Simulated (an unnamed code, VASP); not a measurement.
# LaMg (linear La-Mg chain): VASP beside the unnamed code, part 2 of 2

Wanted: the spread between two codes on one cell, functional and k mesh.  The structure shown is the end of the unnamed-code relaxation below.

VASP 6.6.1 and the unnamed code.

So far: Starting point; the unnamed code: relaxation, PBE.

### 3. VASP: single point, PBE

Level of this step: PBE, spin-polarised from a ferromagnetic start; plane waves and PAW (La, Mg) (VASP).

The same cell, functional, mesh and smearing now go to VASP, with its own data sets and cutoff.

Lines of VASP's logs that name or quote its potential files are left out.

INCAR reads:

```
SYSTEM = LaMg
PREC = Accurate
ENCUT = 400
EDIFF = 1E-06
NELM = 200
ISMEAR = -1
SIGMA = 0.05
LREAL = .FALSE.
ALGO = All
GGA = PE
NBANDS = 14
ISPIN = 2
MAGMOM = 0.79 0.13
LASPH = .TRUE.
LMAXMIX = 6
AMIX = 0.2
BMIX = 1E-04
AMIX_MAG = 0.8
BMIX_MAG = 1E-04
LORBIT = 11
LWAVE = .FALSE.
LCHARG = .FALSE.
NCORE = 4
ISIF = 2
```

POSCAR reads:

```
LaMg
1.0
    7.5000000000      0.0000000000      0.0000000000
    0.0000000000      7.5000000000      0.0000000000
    0.0000000000      0.0000000000      6.7512000000
La Mg
1 1
Direct
    0.5000000000      0.5000000000      0.0000000000
    0.5000000000      0.5000000000      0.5000000000
```

KPOINTS reads:

```
Automatic mesh
0
Gamma
1 1 12
0 0 0
```

PAW data sets: La and Mg (PBE family, release 64).

Command:

```
$ mpirun -np 4 vasp_std
```

Numbers of over 12 decimals in the logs are rounded to 6 here.

Output:

```text
[banner, memory and clock lines left out]
running    4 mpi-ranks, on    1 nodes
 distrk:  each k-point on    4 cores,    1 groups
 distr:  one band on    4 cores,    1 groups

 POSCAR found type information on POSCAR LaMg
 POSCAR found :  2 types and       2 ions
 LDA part: xc-table for (Slater+PW92), standard interpolation
 POSCAR, INCAR and KPOINTS ok, starting setup
 FFT: planning ... GRIDC
 FFT: planning ... GRID_SOFT
 FFT: planning ... GRID
 WAVECAR not read
 entering main loop
       N       E                     dE             d eps       ncg     rms           ort
DAV:   1     0.142485288209E+03    0.14249E+03   -0.36935E+03    98   0.596E+02
DAV:   2     0.193950319390E+02   -0.12309E+03   -0.12099E+03    98   0.137E+02
DAV:   3    -0.235440327903E+01   -0.21749E+02   -0.21544E+02    98   0.775E+01
DAV:   4    -0.387051902688E+01   -0.15161E+01   -0.14986E+01    98   0.237E+01
DAV:   5    -0.392570811760E+01   -0.55189E-01   -0.54939E-01    98   0.390E+00
SDA:   6     0.311884669147E+02    0.35114E+02   -0.54939E-01    98   0.474E+03   0.000E+00
 gam= 0.000 g(H,U,f)=  0.154E+03 0.146E+03 0.174E+03 ort(H,U,f) = 0.000E+00 0.000E+00 0.000E+00
 gam= 0.000 trial= 0.400  step=  0.2117 mean=  0.4000
CGA:   7     0.433847155066E+01   -0.26850E+02   -0.50187E+02    98   0.420E+02  -0.602E+02
 gam= 0.089 g(H,U,f)=  0.417E+02 0.241E+00 0.192E-01 ort(H,U,f) =-0.597E+02-0.423E+00-0.610E-01
 gam= 0.089 trial= 0.381  step=  0.2828 mean=  0.3812
CGA:   8    -0.721291292091E+00   -0.50598E+01   -0.51826E+01    98   0.454E+01   0.783E+00
 gam= 0.108 g(H,U,f)=  0.438E+01 0.159E+00 0.616E-02 ort(H,U,f) = 0.603E+00 0.166E+00 0.133E-01
 gam= 0.108 trial= 0.371  step=  0.3017 mean=  0.3713
CGA:   9    -0.141455365909E+01   -0.69326E+00   -0.69779E+00    98   0.974E+00   0.848E-01
 gam= 0.214 g(H,U,f)=  0.880E+00 0.898E-01 0.415E-02 ort(H,U,f) =-0.611E-01 0.139E+00 0.714E-02
 gam= 0.214 trial= 0.364  step=  0.4330 mean=  0.3644
CGA:  10    -0.163269545578E+01   -0.21814E+00   -0.21471E+00    98   0.389E+00  -0.639E-02
 gam= 0.400 g(H,U,f)=  0.348E+00 0.372E-01 0.436E-02 ort(H,U,f) =-0.122E+00 0.691E-01 0.462E-01
 gam= 0.400 trial= 0.371  step=  0.1500 mean=  0.3712
SDA:  11    -0.167405996595E+01   -0.41365E-01   -0.29011E-01    98   0.390E+00   0.131E+00
 gam= 0.000 g(H,U,f)=  0.283E+00 0.330E-01 0.749E-01 ort(H,U,f) = 0.239E+00 0.450E-01-0.153E+00
 gam= 0.000 trial= 0.349  step=  0.2463 mean=  0.3491
CGA:  12    -0.171882188724E+01   -0.44762E-01   -0.48074E-01    98   0.165E+00   0.676E-02
 gam= 0.422 g(H,U,f)=  0.381E-01 0.310E-01 0.956E-01 ort(H,U,f) = 0.572E-01 0.153E-01-0.658E-01
 gam= 0.422 trial= 0.339  step=  0.4847 mean=  0.3388
SDA:  13    -0.175074149779E+01   -0.31920E-01   -0.40610E-01    98   0.222E+00  -0.100E+00
 gam= 0.000 g(H,U,f)=  0.832E-01 0.114E-01 0.128E+00 ort(H,U,f) = 0.242E-02 0.779E-02-0.110E+00
 gam= 0.000 trial= 0.353  step=  0.1646 mean=  0.3534
CGA:  14    -0.176569579753E+01   -0.14954E-01   -0.18281E-01    98   0.588E-01  -0.218E-01
 gam= 0.265 g(H,U,f)=  0.262E-01 0.935E-02 0.233E-01 ort(H,U,f) = 0.249E-01 0.433E-03-0.472E-01
 gam= 0.265 trial= 0.335  step=  0.4478 mean=  0.3345
CGA:  15    -0.177730680246E+01   -0.11611E-01   -0.11869E-01    98   0.387E-01  -0.352E-02
 gam= 0.659 g(H,U,f)=  0.227E-01 0.284E-02 0.132E-01 ort(H,U,f) = 0.364E-03 0.354E-02-0.742E-02
 gam= 0.659 trial= 0.346  step=  0.5438 mean=  0.3459
CGA:  16    -0.178759970651E+01   -0.10293E-01   -0.99048E-02    98   0.540E-01   0.338E-02
 gam= 1.394 g(H,U,f)=  0.209E-01 0.520E-02 0.279E-01 ort(H,U,f) = 0.862E-02 0.339E-02-0.864E-02
 gam= 1.394 trial= 0.366  step=  0.3506 mean=  0.3657
CGA:  17    -0.179800133556E+01   -0.10402E-01   -0.10297E-01    98   0.399E-01  -0.618E-02
 gam= 0.739 g(H,U,f)=  0.156E-01 0.446E-02 0.199E-01 ort(H,U,f) = 0.197E-01-0.944E-02-0.165E-01
 gam= 0.739 trial= 0.364  step=  0.4011 mean=  0.3641
CGA:  18    -0.180515853817E+01   -0.71572E-02   -0.70938E-02    98   0.170E-01   0.214E-02
 gam= 0.427 g(H,U,f)=  0.106E-01 0.167E-02 0.472E-02 ort(H,U,f) = 0.113E-01-0.419E-02-0.500E-02
 gam= 0.427 trial= 0.368  step=  0.6958 mean=  0.3678
CGA:  19    -0.181123167537E+01   -0.60731E-02   -0.62451E-02    98   0.477E-01  -0.992E-03
 gam= 2.799 g(H,U,f)=  0.124E-01 0.101E-01 0.252E-01 ort(H,U,f) = 0.734E-02-0.161E-02-0.672E-02
 gam= 2.799 trial= 0.401  step=  0.3640 mean=  0.4006
CGA:  20    -0.181936595598E+01   -0.81343E-02   -0.81718E-02    98   0.304E-01   0.978E-03
 gam= 0.638 g(H,U,f)=  0.260E-01 0.196E-02 0.245E-02 ort(H,U,f) = 0.648E-03 0.619E-03-0.289E-03
 gam= 0.638 trial= 0.397  step=  0.9310 mean=  0.3970
CGA:  21    -0.183344774822E+01   -0.14082E-01   -0.14449E-01    98   0.243E-01  -0.140E-02
 gam= 0.797 g(H,U,f)=  0.203E-01 0.115E-02 0.281E-02 ort(H,U,f) =-0.105E-02 0.673E-03-0.102E-02
 gam= 0.797 trial= 0.450  step=  0.5831 mean=  0.4504
CGA:  22    -0.184025662658E+01   -0.68089E-02   -0.67467E-02    98   0.195E-01   0.786E-03
[...]
gam= 0.899 g(H,U,f)=  0.805E-04 0.294E-05 0.216E-04 ort(H,U,f) = 0.620E-04 0.223E-05-0.526E-04
 gam= 0.899 trial= 0.573  step=  0.2638 mean=  0.5735
CGA: 139    -0.208580096281E+01   -0.15981E-04   -0.15235E-04    98   0.110E-03   0.690E-05
 gam= 1.044 g(H,U,f)=  0.835E-04 0.245E-05 0.237E-04 ort(H,U,f) = 0.533E-04 0.442E-05-0.508E-04
 gam= 1.044 trial= 0.543  step=  0.2203 mean=  0.5425
[...]
gam= 0.957 g(H,U,f)=  0.255E-04 0.378E-06 0.516E-05 ort(H,U,f) = 0.288E-05 0.662E-06-0.349E-05
 gam= 0.957 trial= 0.315  step=  0.2689 mean=  0.3154
CGA: 153    -0.208590374800E+01   -0.41705E-05   -0.41816E-05    98   0.305E-04   0.251E-06
 gam= 0.983 g(H,U,f)=  0.247E-04 0.256E-06 0.559E-05 ort(H,U,f) = 0.161E-05 0.422E-06-0.178E-05
 gam= 0.983 trial= 0.311  step=  0.2672 mean=  0.3107
CGA: 154    -0.208590784455E+01   -0.40966E-05   -0.41108E-05    98   0.276E-04   0.475E-06
 gam= 0.905 g(H,U,f)=  0.228E-04 0.208E-06 0.467E-05 ort(H,U,f) =-0.705E-06 0.206E-06 0.975E-06
 gam= 0.905 trial= 0.306  step=  0.2500 mean=  0.3064
SDA: 155    -0.208591133211E+01   -0.34876E-05   -0.35078E-05    98   0.243E-04   0.614E-06
 gam= 0.000 g(H,U,f)=  0.209E-04 0.229E-06 0.324E-05 ort(H,U,f) =-0.132E-05 0.108E-06 0.183E-05
 gam= 0.000 trial= 0.301  step=  1.0133 mean=  0.3007
CGA: 156    -0.208592389419E+01   -0.12562E-04   -0.12326E-04    98   0.338E-04   0.666E-06
 gam= 1.389 g(H,U,f)=  0.278E-04 0.255E-06 0.573E-05 ort(H,U,f) =-0.415E-06 0.107E-06 0.974E-06
 gam= 1.389 trial= 0.372  step=  0.5966 mean=  0.3720
CGA: 157    -0.208593422784E+01   -0.10334E-04   -0.10354E-04    98   0.428E-04  -0.158E-06
 gam= 1.267 g(H,U,f)=  0.314E-04 0.342E-06 0.111E-04 ort(H,U,f) = 0.617E-05-0.930E-07-0.623E-05
 gam= 1.267 trial= 0.394  step=  0.5536 mean=  0.3945
CGA: 158    -0.208594599661E+01   -0.11769E-04   -0.11795E-04    98   0.281E-04  -0.327E-06
 gam= 0.657 g(H,U,f)=  0.247E-04 0.124E-06 0.332E-05 ort(H,U,f) = 0.700E-05-0.184E-06-0.714E-05
 gam= 0.657 trial= 0.410  step=  0.7949 mean=  0.4104
CGA: 159    -0.208595685757E+01   -0.10861E-04   -0.11088E-04    98   0.407E-04  -0.118E-05
 gam= 1.447 g(H,U,f)=  0.365E-04 0.155E-06 0.398E-05 ort(H,U,f) = 0.213E-05-0.171E-06-0.314E-05
 gam= 1.447 trial= 0.449  step=  0.6747 mean=  0.4488
CGA: 160    -0.208596984562E+01   -0.12988E-04   -0.13145E-04    98   0.478E-04  -0.134E-05
 gam= 1.176 g(H,U,f)=  0.407E-04 0.315E-06 0.679E-05 ort(H,U,f) = 0.776E-06-0.159E-06-0.195E-05
 gam= 1.176 trial= 0.471  step=  0.6816 mean=  0.4714
CGA: 161    -0.208598556658E+01   -0.15721E-04   -0.15767E-04    98   0.446E-04  -0.449E-06
 gam= 0.932 g(H,U,f)=  0.368E-04 0.219E-06 0.752E-05 ort(H,U,f) =-0.184E-05-0.835E-07 0.148E-05
 gam= 0.932 trial= 0.492  step=  0.6678 mean=  0.4924
CGA: 162    -0.208600026687E+01   -0.14700E-04   -0.14742E-04    98   0.471E-04  -0.337E-06
 gam= 1.057 g(H,U,f)=  0.378E-04 0.328E-06 0.895E-05 ort(H,U,f) = 0.361E-05-0.221E-06-0.373E-05
 gam= 1.057 trial= 0.510  step=  0.5337 mean=  0.5100
CGA: 163    -0.208601274587E+01   -0.12479E-04   -0.12480E-04    98   0.311E-04   0.104E-07
 gam= 0.659 g(H,U,f)=  0.261E-04 0.342E-06 0.465E-05 ort(H,U,f) = 0.434E-05-0.327E-06-0.401E-05
 gam= 0.659 trial= 0.512  step=  0.6630 mean=  0.5123
CGA: 164    -0.208602301613E+01   -0.10270E-04   -0.10298E-04    98   0.250E-04  -0.268E-06
 gam= 0.805 g(H,U,f)=  0.219E-04 0.180E-06 0.289E-05 ort(H,U,f) = 0.354E-05-0.880E-07-0.372E-05
 gam= 0.805 trial= 0.527  step=  1.0776 mean=  0.5274
CGA: 165    -0.208603633356E+01   -0.13317E-04   -0.13361E-04    98   0.309E-04  -0.168E-06
 gam= 1.235 g(H,U,f)=  0.281E-04 0.166E-06 0.266E-05 ort(H,U,f) = 0.863E-06-0.990E-07-0.932E-06
 gam= 1.235 trial= 0.582  step=  0.6422 mean=  0.5824
CGA: 166    -0.208604617103E+01   -0.98375E-05   -0.98507E-05    98   0.244E-04  -0.249E-06
 gam= 0.789 g(H,U,f)=  0.200E-04 0.280E-06 0.412E-05 ort(H,U,f) = 0.117E-05-0.161E-06-0.126E-05
 gam= 0.789 trial= 0.588  step=  0.6423 mean=  0.5884
CGA: 167    -0.208605393667E+01   -0.77656E-05   -0.77622E-05    98   0.211E-04   0.928E-07
 gam= 0.865 g(H,U,f)=  0.148E-04 0.293E-06 0.596E-05 ort(H,U,f) = 0.205E-05-0.674E-07-0.189E-05
 gam= 0.865 trial= 0.594  step=  0.4929 mean=  0.5938
CGA: 168    -0.208605916049E+01   -0.52238E-05   -0.52153E-05    98   0.105E-04  -0.104E-06
 gam= 0.499 g(H,U,f)=  0.849E-05 0.658E-07 0.197E-05 ort(H,U,f) = 0.198E-05-0.831E-08-0.207E-05
 gam= 0.499 trial= 0.584  step=  0.6356 mean=  0.5837
CGA: 169    -0.208606248250E+01   -0.33220E-05   -0.33284E-05    98   0.813E-05  -0.258E-06
 gam= 0.772 g(H,U,f)=  0.714E-05 0.475E-07 0.942E-06 ort(H,U,f) = 0.547E-06-0.113E-07-0.793E-06
 gam= 0.772 trial= 0.589  step=  0.7695 mean=  0.5889
CGA: 170    -0.208606549652E+01   -0.30140E-05   -0.30509E-05    98   0.818E-05  -0.403E-06
 gam= 1.007 g(H,U,f)=  0.619E-05 0.612E-07 0.193E-05 ort(H,U,f) = 0.342E-06-0.552E-07-0.690E-06
 gam= 1.007 trial= 0.607  step=  0.6780 mean=  0.6070
CGA: 171    -0.208606812335E+01   -0.26268E-05   -0.26361E-05    98   0.850E-05  -0.276E-06
 gam= 1.039 g(H,U,f)=  0.606E-05 0.746E-07 0.237E-05 ort(H,U,f) = 0.104E-05-0.354E-07-0.128E-05
 gam= 1.039 trial= 0.614  step=  0.6253 mean=  0.6141
CGA: 172    -0.208607069179E+01   -0.25684E-05   -0.25692E-05    98   0.684E-05  -0.131E-06
 gam= 0.804 g(H,U,f)=  0.557E-05 0.776E-07 0.119E-05 ort(H,U,f) = 0.358E-06-0.434E-07-0.446E-06
 gam= 0.804 trial= 0.615  step=  0.7564 mean=  0.6152
CGA: 173    -0.208607324557E+01   -0.25538E-05   -0.25463E-05    98   0.533E-05   0.105E-06
 gam= 0.780 g(H,U,f)=  0.441E-05 0.301E-07 0.887E-06 ort(H,U,f) = 0.608E-06 0.278E-08-0.505E-06
 gam= 0.780 trial= 0.629  step=  0.6774 mean=  0.6293
CGA: 174    -0.208607508319E+01   -0.18376E-05   -0.18334E-05    98   0.486E-05   0.185E-06
 gam= 0.911 g(H,U,f)=  0.358E-05 0.528E-07 0.123E-05 ort(H,U,f) = 0.716E-06 0.317E-08-0.535E-06
 gam= 0.911 trial= 0.634  step=  0.5783 mean=  0.6341
CGA: 175    -0.208607653066E+01   -0.14475E-05   -0.14531E-05    98   0.386E-05   0.198E-06
 gam= 0.794 g(H,U,f)=  0.293E-05 0.223E-07 0.904E-06 ort(H,U,f) = 0.890E-06-0.281E-07-0.664E-06
 gam= 0.794 trial= 0.629  step=  0.6714 mean=  0.6285
CGA: 176    -0.208607788267E+01   -0.13520E-05   -0.13480E-05    98   0.288E-05   0.199E-06
 gam= 0.746 g(H,U,f)=  0.228E-05 0.244E-07 0.571E-06 ort(H,U,f) = 0.502E-06-0.117E-07-0.291E-06
 gam= 0.746 trial= 0.633  step=  0.7065 mean=  0.6328
CGA: 177    -0.208607895857E+01   -0.10759E-05   -0.10688E-05    98   0.231E-05   0.196E-06
 gam= 0.802 g(H,U,f)=  0.175E-05 0.322E-07 0.523E-06 ort(H,U,f) = 0.479E-06-0.204E-07-0.263E-06
 gam= 0.802 trial= 0.640  step=  0.6211 mean=  0.6402
CGA: 178    -0.208607972233E+01   -0.76377E-06   -0.76516E-06    98   0.202E-05   0.147E-06
 gam= 0.875 g(H,U,f)=  0.145E-05 0.176E-07 0.551E-06 ort(H,U,f) = 0.376E-06 0.318E-08-0.232E-06
 gam= 0.875 trial= 0.638  step=  0.6053 mean=  0.6383
 final diagonalization occupied
   1 F= -.20860797E+01 E0= -.20515126E+01  d E =-.691343E-01  mag=     2.2094
```

OUTCAR, selected parts (step 3):

```text
ion  position               nearest neighbor table
   1  0.500  0.500  0.000-   2 3.38   2 3.38
   2  0.500  0.500  0.500-   1 3.38   1 3.38

  LATTYP: Found a simple tetragonal cell.
 ALAT       =     7.5000000000
 C/A-ratio  =     0.9001600000

 Subroutine GETGRP returns: Found 16 space group operations
 (whereof 16 operations were pure point group operations)

The static configuration has the point symmetry D_4h.

 Found      7 irreducible k-points:

   k-points           NKPTS =      7   k-points in BZ     NKDIM =      7   number of bands    NBANDS=     14

   dimension x,y,z NGX =    50 NGY =   50 NGZ =   48
   dimension x,y,z NGXF=   100 NGYF=  100 NGZF=   96

   ENCUT  =  400.0 eV  29.40 Ry    5.42 a.u.  12.23 12.23 11.01*2*pi/ulx,y,z

   NELECT =      13.0000    total number of electrons

 k-points in reciprocal lattice and weights: Automatic mesh
   0.00000000  0.00000000  0.00000000       0.083
   0.00000000  0.00000000  0.08333333       0.167
   0.00000000  0.00000000  0.16666667       0.167
   0.00000000  0.00000000  0.25000000       0.167
   0.00000000  0.00000000  0.33333333       0.167
   0.00000000  0.00000000  0.41666667       0.167
   0.00000000  0.00000000  0.50000000       0.083

 average (electrostatic) potential at core
       1-107.3570       2 -43.7422

 E-fermi :  -1.4098

 spin component 1
 k-point     1 :       0.0000    0.0000    0.0000
  band No.  band energies     occupation
    ...
      2     -19.8261      1.00000
      3     -19.8261      1.00000
      4     -19.5641      1.00000
      5      -4.3154      1.00000
      6      -1.7238      0.99812
      7      -1.2916      0.08560
      8      -1.2231      0.02286
      9      -1.2231      0.02286
     10      -1.1159      0.00275
     11      -1.1159      0.00275
    ...

 k-point     2 :       0.0000    0.0000    0.0833
  band No.  band energies     occupation
    ...
      2     -19.8261      1.00000
      3     -19.8261      1.00000
      4     -19.5643      1.00000
      5      -4.2814      1.00000
      6      -1.7228      0.99808
      7      -1.2886      0.08099
      8      -1.2239      0.02326
      9      -1.2239      0.02326
     10      -1.2057      0.01651
     11      -1.2057      0.01651
    ...

 k-point     3 :       0.0000    0.0000    0.1667
  band No.  band energies     occupation
    ...
      2     -19.8261      1.00000
      3     -19.8261      1.00000
      4     -19.5648      1.00000
      5      -4.1808      1.00000
      6      -1.7278      0.99827
      7      -1.3167      0.13407
      8      -1.3167      0.13406
      9      -1.2806      0.06990
     10      -1.2225      0.02262
     11      -1.2225      0.02262
    ...

 k-point     4 :       0.0000    0.0000    0.2500
  band No.  band energies     occupation
    ...
      5      -4.0176      1.00000
      6      -1.7971      0.99957
      7      -1.4233      0.56641
      8      -1.4233      0.56639
      9      -1.4174      0.53704
     10      -1.2693      0.05653
     11      -1.2226      0.02264
     12      -1.2226      0.02264
     13      -1.1055      0.00223
     14      -1.1007      0.00203

 k-point     5 :       0.0000    0.0000    0.3333
  band No.  band energies     occupation
    ...
      5      -3.8025      1.00000
      6      -2.0868      1.00000
      7      -1.5446      0.93646
      8      -1.5083      0.87735
      9      -1.5083      0.87735
     10      -1.2577      0.04524
     11      -1.2225      0.02262
     12      -1.2225      0.02262
     13      -1.1027      0.00218
     14      -1.1015      0.00206

 k-point     6 :       0.0000    0.0000    0.4167
  band No.  band energies     occupation
    ...
      5      -3.5677      1.00000
      6      -2.4421      1.00000
      7      -1.5621      0.95456
      8      -1.5621      0.95456
      9      -1.5598      0.95234
     10      -1.2489      0.03825
     11      -1.2225      0.02260
     12      -1.2225      0.02260
     13      -1.1021      0.00208
     14      -1.0652      0.00099

  Total       -1.0138457     -1.0138457     -0.0069736      0.0000000      0.0000000      0.0000000
  in kB       -4.2773910     -4.2773910     -0.0294215      0.0000000      0.0000000      0.0000000
  external PRESSURE =      -2.8614011 kB  Pullay stress =       0.0000000 kB

  energy-cutoff  :      400.00
  volume of cell :      379.75
      direct lattice vectors                 reciprocal lattice vectors
     7.500000000  0.000000000  0.000000000     0.133333333  0.000000000  0.000000000
     0.000000000  7.500000000  0.000000000     0.000000000  0.133333333  0.000000000
     0.000000000  0.000000000  6.751200000     0.000000000  0.000000000  0.148121815

 POSITION                                       TOTAL-FORCE (eV/Angst)
 -----------------------------------------------------------------------------------
      3.75000      3.75000      0.00000         0.000000      0.000000      0.000000
      3.75000      3.75000      3.37560         0.000000      0.000000      0.000000
 -----------------------------------------------------------------------------------
    total drift:                                0.000000     -0.000000     -0.000000

  FREE ENERGIE OF THE ION-ELECTRON SYSTEM (eV)
  ---------------------------------------------------
  free  energy   TOTEN  =        -2.0860797223 eV

  energy  without entropy=       -2.0169454125  energy(sigma->0) =       -2.05151257

 total charge
# of ion       s       p       d       f       tot
--------------------------------------------------
    1        2.064   5.573   0.708   0.106   8.451
    2        0.296   0.057   0.001   0.000   0.355
--------------------------------------------------
tot          2.360   5.631   0.709   0.106   8.806

 magnetization (x)
# of ion       s       p       d       f       tot
--------------------------------------------------
    1        0.038  -0.006   0.629   0.078   0.739
    2       -0.000   0.028   0.001   0.000   0.028
--------------------------------------------------
tot          0.037   0.022   0.630   0.078   0.767

[... 6 further parts left out ...]
```

### 4. Differences

Known differences besides the PAW data sets themselves: VASP starts from the moments at which the unnamed code ended; the data sets hold 21 valence electrons in the unnamed code (default PAW (the set named soft_2) files) and 13 in VASP; the cutoff is 420 eV in the unnamed code and 400 eV in VASP; the unnamed code's pressure holds a Pulay correction, VASP's none; site moments are counted in spheres of each program's own size. Total energies have different zeros and are not compared.

Both answers:

| quantity | unnamed code | VASP | difference |
| --- | --- | --- | --- |
| pressure (GPa) | -0.27 | -0.29 | +0.01 |
| total moment (μB) | 2.20 | 2.21 | -0.01 |
| moment on La1 (μB) | 0.79 | 0.74 | +0.05 |
| moment on Mg2 (μB) | 0.13 | 0.03 | +0.10 |

### 5. Summary of results

```json
{
 "difference in moment on Mg2 (single point, PBE)": "0.1 μB"
}
```

**Reading.** The difference in moment on Mg2 is 0.1 μB (single point, PBE). How closely two codes agree says nothing of how well the functional describes the real material.

[Lines on the potential files, build, host, timing and source positions are cut from VASP's logs without a mark.]

[Logs are printed without paths, hosts, clocks, repeated set-up lines and the standing remarks that a program may print on its own settings, such as how far it seeks lower states.]

[Hosts, paths, dates, database ids (printed as entryN), source tags and the programs' standing remarks are cut or masked in the printed files.]
